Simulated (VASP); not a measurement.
Level of theory: PW91 GGA, VASP's PBE PAW potentials (set 64) (plane waves; VASP).

VASP input:

**INCAR**
```
SYSTEM = MnAs
PREC = Accurate; ENCUT = 520; LREAL = .False.
LASPH = .True.
EDIFF = 1E-6; NELM = 100; ALGO = Normal
LMAXMIX = 4
ISMEAR = 1; SIGMA = 0.1
GGA = 91
MAGMOM = 2*3.6 2*0.0
ISPIN = 2
IBRION = 2; NSW = 60; ISIF = 3
EDIFFG = -0.02
LWAVE = .False.; LCHARG = .False.; LORBIT = 10
```

POSCAR:
```
MnAs
1.0
  1.8174603717  -3.1479332369   0.0000000000
  1.8174603717   3.1479332369   0.0000000000
  0.0000000000   0.0000000000   5.4842534860
Mn As
2 2
direct
  1.0000000000   0.0000000000   0.5000000000
  1.0000000000   0.0000000000   0.0000000000
  0.3333330000   0.6666670000   0.2500000000
  0.6666670000   0.3333330000   0.7500000000
```

File KPOINTS:
```
Automatic mesh
0
Gamma
9 9 5
0 0 0
```

POTCAR, in this order: Mn_pv As (PBE.64 set). Program: vasp_std.

The resulting files:

File OSZICAR:
```
       N       E                     dE             d eps       ncg     rms          rms(c)
DAV:   1     0.347230202411E+03    0.34723E+03   -0.19802E+04  3872   0.150E+03
DAV:   2    -0.965012904895E+01   -0.35688E+03   -0.34374E+03  3770   0.422E+02
DAV:   3    -0.300186546455E+02   -0.20369E+02   -0.19788E+02  4366   0.108E+02
DAV:   4    -0.304700213657E+02   -0.45137E+00   -0.44769E+00  4130   0.150E+01
DAV:   5    -0.304755787720E+02   -0.55574E-02   -0.55562E-02  4260   0.194E+00    0.186E+01
DAV:   6    -0.313253498698E+02   -0.84977E+00   -0.32869E+01  3944   0.603E+01    0.199E+01
DAV:   7    -0.280247301550E+02    0.33006E+01   -0.14290E+01  3890   0.427E+01    0.518E+00
DAV:   8    -0.280571184424E+02   -0.32388E-01   -0.87886E-01  3970   0.529E+00    0.263E+00
DAV:   9    -0.280435789398E+02    0.13540E-01   -0.93794E-02  4022   0.284E+00    0.114E+00
DAV:  10    -0.280464217452E+02   -0.28428E-02   -0.11727E-02  4032   0.782E-01    0.475E-01
DAV:  11    -0.280468230260E+02   -0.40128E-03   -0.18993E-03  4080   0.365E-01    0.163E-01
DAV:  12    -0.280468997633E+02   -0.76737E-04   -0.36760E-04  4376   0.191E-01    0.490E-02
DAV:  13    -0.280468889482E+02    0.10815E-04   -0.53572E-05  3992   0.486E-02    0.231E-02
DAV:  14    -0.280468914819E+02   -0.25337E-05   -0.55547E-06  4050   0.182E-02    0.770E-03
DAV:  15    -0.280468910954E+02    0.38645E-06   -0.14340E-06  2360   0.103E-02
   1 F= -.28046891E+02 E0= -.28047166E+02  d E =-.280469E+02  mag=     5.4386
       N       E                     dE             d eps       ncg     rms          rms(c)
DAV:   1    -0.281065538559E+02   -0.59662E-01   -0.66414E-01  3892   0.966E+00    0.241E+00
DAV:   2    -0.281280367861E+02   -0.21483E-01   -0.71302E-01  3930   0.971E+00    0.299E+00
DAV:   3    -0.280492401580E+02    0.78797E-01   -0.17364E-01  3904   0.502E+00    0.344E-01
DAV:   4    -0.280483534190E+02    0.88674E-03   -0.86745E-03  3900   0.558E-01    0.236E-01
DAV:   5    -0.280477435053E+02    0.60991E-03   -0.28558E-03  4058   0.402E-01    0.838E-02
DAV:   6    -0.280477291943E+02    0.14311E-04   -0.10345E-04  4062   0.698E-02    0.464E-02
DAV:   7    -0.280477307072E+02   -0.15130E-05   -0.51417E-05  4044   0.398E-02    0.213E-02
DAV:   8    -0.280477330214E+02   -0.23142E-05   -0.90947E-06  3980   0.190E-02    0.738E-03
DAV:   9    -0.280477343219E+02   -0.13005E-05   -0.50747E-07  2104   0.466E-03    0.253E-03
DAV:  10    -0.280477345999E+02   -0.27798E-06   -0.11936E-07  2002   0.306E-03
   2 F= -.28047735E+02 E0= -.28048068E+02  d E =-.843504E-03  mag=     5.4879
       N       E                     dE             d eps       ncg     rms          rms(c)
DAV:   1    -0.280493905949E+02   -0.16563E-02   -0.18470E-02  3892   0.162E+00    0.395E-01
DAV:   2    -0.280496396437E+02   -0.24905E-03   -0.16713E-02  3910   0.153E+00    0.472E-01
DAV:   3    -0.280478161544E+02    0.18235E-02   -0.42706E-03  3902   0.803E-01    0.583E-02
DAV:   4    -0.280477933530E+02    0.22801E-04   -0.19892E-04  3858   0.695E-02    0.390E-02
DAV:   5    -0.280477754921E+02    0.17861E-04   -0.58569E-05  4132   0.715E-02    0.107E-02
DAV:   6    -0.280477753527E+02    0.13937E-06   -0.22835E-06  3110   0.136E-02
   3 F= -.28047775E+02 E0= -.28048120E+02  d E =-.884257E-03  mag=     5.4811
       N       E                     dE             d eps       ncg     rms          rms(c)
DAV:   1    -0.280481358986E+02   -0.36041E-03   -0.93312E-03  3886   0.728E-01    0.135E-01
DAV:   2    -0.280479006964E+02    0.23520E-03   -0.38568E-04  4092   0.207E-01    0.680E-02
DAV:   3    -0.280478655595E+02    0.35137E-04   -0.13672E-04  4328   0.116E-01    0.579E-02
DAV:   4    -0.280478463519E+02    0.19208E-04   -0.62340E-05  3948   0.897E-02    0.145E-02
DAV:   5    -0.280478454720E+02    0.87981E-06   -0.30347E-06  3208   0.143E-02
   4 F= -.28047845E+02 E0= -.28048200E+02  d E =-.701194E-04  mag=     5.4777
```

File OUTCAR:
```
------------------------ aborting loop because EDIFF is reached ----------------------------------------
  FORCE on cell =-STRESS in cart. coord.  units (eV):
  Direction    XX          YY          ZZ          XY          YZ          ZX
  --------------------------------------------------------------------------------------
  Total        0.0186877      0.0186877     -0.0577038      0.0000000      0.0000000      0.0000000
  in kB        0.4739263      0.4739261     -1.4633835      0.0000000      0.0000000      0.0000000
  external PRESSURE =      -0.1718437 kB  Pullay stress =       0.0000000 kB
  volume of cell :       63.18
      direct lattice vectors                 reciprocal lattice vectors
     1.823241843 -3.157947035 -0.000000000     0.274236795 -0.158330711 -0.000000000
     1.823241843  3.157947035  0.000000000     0.274236795  0.158330711 -0.000000000
     0.000000000  0.000000000  5.486276292     0.000000000 -0.000000000  0.182272993
 POSITION                                       TOTAL-FORCE (eV/Angst)
 -----------------------------------------------------------------------------------
      0.00000      0.00000      2.74314         0.000000     -0.000000      0.000000
      0.00000      0.00000      5.48628         0.000000     -0.000000      0.000000
      1.82324      1.05265      1.37157         0.000000      0.000000      0.000000
      1.82324     -1.05265      4.11471        -0.000000     -0.000000     -0.000000
 -----------------------------------------------------------------------------------
    total drift:                                0.000000      0.000000      0.000000
  FREE ENERGIE OF THE ION-ELECTRON SYSTEM (eV)
  ---------------------------------------------------
  free  energy   TOTEN  =       -28.0478454720 eV

  energy  without entropy=      -28.0489099982  energy(sigma->0) =      -28.04820031

 total charge

# of ion       s       p       d       tot
------------------------------------------
    1        0.293   6.270   5.141  11.704
    2        0.293   6.270   5.141  11.704
    3        1.218   1.540   0.063   2.821
    4        1.218   1.540   0.063   2.821
--------------------------------------------------
tot          3.022  15.621  10.408  29.050

 magnetization (x)

# of ion       s       p       d       tot
------------------------------------------
    1        0.027   0.021   2.721   2.770
    2        0.027   0.021   2.721   2.770
    3        0.001  -0.101   0.007  -0.093
    4        0.001  -0.101   0.007  -0.093
--------------------------------------------------
tot          0.056  -0.160   5.457   5.353

 reached required accuracy - stopping structural energy minimisation
```
(Selected blocks of OUTCAR.)

**CONTCAR**
```
MnAs
   1.00000000000000
     1.8232418432674879   -3.1579470349326688   -0.0000000000000000
     1.8232418432674879    3.1579470349326688    0.0000000000000000
     0.0000000000000000    0.0000000000000000    5.4862762916989976
  Mn              As
     2     2
Direct
     0.0000000000000000    0.0000000000000000    0.5000000000000000
     0.0000000000000000    0.0000000000000000    1.0000000000000000
     0.3333330000000032    0.6666669999999968    0.2500000000000000
     0.6666669999999968    0.3333330000000032    0.7500000000000000
```

OUTCAR:
```
 val. band max:        7.4010220841   @ k =   0.1111  -0.0000   0.4000

 cond. band min:       7.4306062830   @ k =   0.1111   0.1111   0.0000


 Fermi energy:         7.4276003933

 spin component 1

 k-point     1 :       0.0000    0.0000    0.0000
  band No.  band energies     occupation
      1     -42.0172      1.00000
      2     -42.0171      1.00000
      3     -42.0024      1.00000
      4     -42.0024      1.00000
      5     -41.8559      1.00000
      6     -41.7092      1.00000
      7      -6.1373      1.00000
      8      -3.2434      1.00000
      9       0.7728      1.00000
     10       3.1969      1.00000
     11       3.1969      1.00000
     12       4.0941      1.00000
     13       4.7147      1.00000
     14       4.7147      1.00000
     15       5.0015      1.00000
     16       5.0015      1.00000
     17       6.0402      1.00000
     18       6.0402      1.00000
     19       7.5606     -0.03398
     20       8.0828     -0.00000
     21       8.0828     -0.00000
     22       9.2647     -0.00000
     23      10.7416      0.00000
     24      10.7416      0.00000
     25      11.4303      0.00000
     26      13.5472      0.00000

 k-point     2 :       0.1111   -0.0000    0.0000
  band No.  band energies     occupation
      1     -42.0183      1.00000
      2     -42.0174      1.00000
      3     -42.0033      1.00000
      4     -42.0026      1.00000
      5     -41.8556      1.00000
      6     -41.7091      1.00000
      7      -5.9785      1.00000
      8      -3.2236      1.00000
      9       0.9617      1.00000
     10       3.1571      1.00000
     11       3.2408      1.00000
     12       4.0426      1.00000
     13       4.5499      1.00000
     14       4.6343      1.00000
     15       4.8319      1.00000
     16       5.0641      1.00000
     17       5.9754      1.00000
     18       6.0347      1.00000
     19       7.2928      1.03350
     20       7.5197     -0.01489
...
```

The moments were started parallel, and other spin orders were not tried in this run.

The compound is MnAs in the NiAs type structure. This run relaxes it. Symmetry was kept, so distortions that lower it aren't found. The start is the result of an earlier pass.
